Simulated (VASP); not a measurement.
Calculation: LDA (Ceperley-Alder, Perdew-Zunger), VASP's LDA PAW potentials (set 64) (plane waves; VASP).

VASP ran on this input.

File KPOINTS:
```
kpoints
0
Gamma
 8 8 8
0 0 0
```

**POSCAR**
```
HfGe2
1.0
  1.8802721282  -7.2993869764   0.0000000000
  1.8802721282   7.2993869764   0.0000000000
  0.0000000000   0.0000000000   3.6989204543
Ge Hf
4 2
Cart
  1.8802721282  -6.4130971061   0.9247301136
  1.8802721282   6.4130971061   2.7741903407
  1.8802721282   3.6477122550   0.9247301136
  1.8802721282  -3.6477122550   2.7741903407
  1.8802721282  -1.5277933180   0.9247301136
  1.8802721282   1.5277933180   2.7741903407
```

**INCAR**
```
ALGO  =  Normal
EDIFF  =  1E-6
EDIFFG  =  -0.02
ENCUT  =  400
IBRION  =  2
ISIF  =  3
ISMEAR  =  1
LASPH  =  .TRUE.
LCHARG  =  .FALSE.
LMAXMIX  =  6
LREAL  =  .FALSE.
LWAVE  =  .FALSE.
NELM  =  100
NSW  =  60
PREC  =  Accurate
SIGMA  =  0.1
SYSTEM  =  HfGe2
```

POTCAR, in this order: Ge_d Hf_pv (LDA.64 set). Program: vasp_std.

The resulting files:

### OSZICAR
```
       N       E                     dE             d eps       ncg     rms          rms(c)
DAV:   1     0.722185166909E+03    0.72219E+03   -0.31708E+04 11573   0.378E+03
DAV:   2     0.825889752226E+02   -0.63960E+03   -0.62380E+03  9450   0.851E+02
DAV:   3    -0.392469367193E+02   -0.12184E+03   -0.11891E+03 10360   0.218E+02
DAV:   4    -0.469209042456E+02   -0.76740E+01   -0.75464E+01 11711   0.586E+01
DAV:   5    -0.470841901533E+02   -0.16329E+00   -0.16271E+00 11436   0.925E+00    0.626E+01
DAV:   6    -0.458516362751E+02    0.12326E+01   -0.32588E+00 13432   0.651E+00    0.386E+01
DAV:   7    -0.457046988199E+02    0.14694E+00   -0.12458E+00 11610   0.766E+00    0.349E+00
DAV:   8    -0.456722616543E+02    0.32437E-01   -0.19881E-01 12577   0.535E+00    0.156E+00
DAV:   9    -0.456723515609E+02   -0.89907E-04   -0.42678E-02 11836   0.187E+00    0.569E-01
DAV:  10    -0.456716858907E+02    0.66567E-03   -0.76915E-03 12452   0.875E-01    0.375E-01
DAV:  11    -0.456716595998E+02    0.26291E-04   -0.83441E-04 12960   0.331E-01    0.103E-01
DAV:  12    -0.456716540143E+02    0.55855E-05   -0.99467E-05 11676   0.967E-02    0.230E-02
DAV:  13    -0.456716542748E+02   -0.26052E-06   -0.59752E-06 10677   0.192E-02
   1 F= -.45671654E+02 E0= -.45671705E+02  d E =-.456717E+02
       N       E                     dE             d eps       ncg     rms          rms(c)
DAV:   1    -0.457008261525E+02   -0.29172E-01   -0.78512E-01 11795   0.658E+00    0.132E+00
DAV:   2    -0.456839652984E+02    0.16861E-01   -0.43455E-02 11640   0.270E+00    0.629E-01
DAV:   3    -0.456755895384E+02    0.83758E-02   -0.92740E-03 12654   0.995E-01    0.226E-01
DAV:   4    -0.456747596464E+02    0.82989E-03   -0.38480E-03 12128   0.458E-01    0.117E-01
DAV:   5    -0.456747452460E+02    0.14400E-04   -0.54414E-04 11183   0.228E-01    0.508E-02
DAV:   6    -0.456747435401E+02    0.17059E-05   -0.48298E-05 12092   0.701E-02    0.110E-02
DAV:   7    -0.456747435001E+02    0.40010E-07   -0.88492E-06 11027   0.273E-02
   2 F= -.45674744E+02 E0= -.45674772E+02  d E =-.308923E-02
       N       E                     dE             d eps       ncg     rms          rms(c)
DAV:   1    -0.456749547847E+02   -0.21124E-03   -0.59742E-03 11954   0.566E-01    0.115E-01
DAV:   2    -0.456748245438E+02    0.13024E-03   -0.32563E-04 11568   0.244E-01    0.551E-02
DAV:   3    -0.456747597585E+02    0.64785E-04   -0.74417E-05 12051   0.904E-02    0.196E-02
DAV:   4    -0.456747540497E+02    0.57087E-05   -0.32390E-05 11860   0.382E-02    0.102E-02
DAV:   5    -0.456747538846E+02    0.16516E-06   -0.39580E-06  9125   0.195E-02
   3 F= -.45674754E+02 E0= -.45674779E+02  d E =-.309961E-02
       N       E                     dE             d eps       ncg     rms          rms(c)
DAV:   1    -0.456935305733E+02   -0.18777E-01   -0.35770E-01 11560   0.641E+00    0.134E+00
DAV:   2    -0.456803535082E+02    0.13177E-01   -0.33061E-02 12192   0.215E+00    0.476E-01
DAV:   3    -0.456760819870E+02    0.42715E-02   -0.48356E-03 12444   0.693E-01    0.205E-01
DAV:   4    -0.456749481671E+02    0.11338E-02   -0.11880E-03 12839   0.266E-01    0.106E-01
DAV:   5    -0.456748665918E+02    0.81575E-04   -0.23173E-04 11280   0.127E-01    0.539E-02
DAV:   6    -0.456748645295E+02    0.20623E-05   -0.28148E-05 11761   0.512E-02    0.141E-02
DAV:   7    -0.456748643810E+02    0.14858E-06   -0.14170E-06  6692   0.148E-02
   4 F= -.45674864E+02 E0= -.45674829E+02  d E =-.110496E-03
       N       E                     dE             d eps       ncg     rms          rms(c)
DAV:   1    -0.456794250559E+02   -0.45605E-02   -0.82756E-02 11547   0.312E+00    0.643E-01
DAV:   2    -0.456764066930E+02    0.30184E-02   -0.75969E-03 12283   0.103E+00    0.229E-01
DAV:   3    -0.456754267249E+02    0.97997E-03   -0.11219E-03 12419   0.333E-01    0.985E-02
DAV:   4    -0.456751621739E+02    0.26455E-03   -0.27585E-04 12912   0.129E-01    0.510E-02
DAV:   5    -0.456751433920E+02    0.18782E-04   -0.54462E-05 11284   0.614E-02    0.261E-02
DAV:   6    -0.456751429528E+02    0.43920E-06   -0.63435E-06 10134   0.245E-02
   5 F= -.45675143E+02 E0= -.45675138E+02  d E =-.389068E-03
```

File OUTCAR:
```
------------------------ aborting loop because EDIFF is reached ----------------------------------------
  FORCE on cell =-STRESS in cart. coord.  units (eV):
  Direction    XX          YY          ZZ          XY          YZ          ZX
  --------------------------------------------------------------------------------------
  Total       -0.0422903     -0.0883594     -0.0462648      0.0000000      0.0000000      0.0000000
  in kB       -0.6666618     -1.3928919     -0.7293154      0.0000000      0.0000000      0.0000000
  external PRESSURE =      -0.9296230 kB  Pullay stress =       0.0000000 kB
  volume of cell :      101.64
      direct lattice vectors                 reciprocal lattice vectors
     1.868524667 -7.317393001  0.000000000     0.267590794 -0.068330347  0.000000000
     1.868524667  7.317393001  0.000000000     0.267590794  0.068330347 -0.000000000
     0.000000000  0.000000000  3.716726627     0.000000000  0.000000000  0.269053955
  FREE ENERGIE OF THE ION-ELECTRON SYSTEM (eV)
  ---------------------------------------------------
  free  energy   TOTEN  =       -45.6751429528 eV

  energy  without entropy=      -45.6751269507  energy(sigma->0) =      -45.67513762

 reached required accuracy - stopping structural energy minimisation
```
(Selected blocks of OUTCAR.)

**CONTCAR**
```
HfGe2
   1.00000000000000
     1.8685246671084548   -7.3173930009323831    0.0000000000000000
     1.8685246671084548    7.3173930009323831    0.0000000000000000
     0.0000000000000000    0.0000000000000000    3.7167266274551110
  Ge              Hf
     4     2
Direct
     0.9391206056971039    0.0608793943028961    0.2500000000000000
     0.0608793943028961    0.9391206056971039    0.7500000000000000
     0.2498819746887379    0.7501180253112620    0.2500000000000000
     0.7501180253112620    0.2498819746887379    0.7500000000000000
     0.6046227268730826    0.3953772731269175    0.2500000000000000
     0.3953772731269175    0.6046227268730826    0.7500000000000000
```

The structure was generated: HfGe2 was put into the C49 type (Cmcm), which need not be its known phase. This run relaxes it. Symmetry was kept, so distortions that lower it aren't found. The start is the result of an earlier pass.
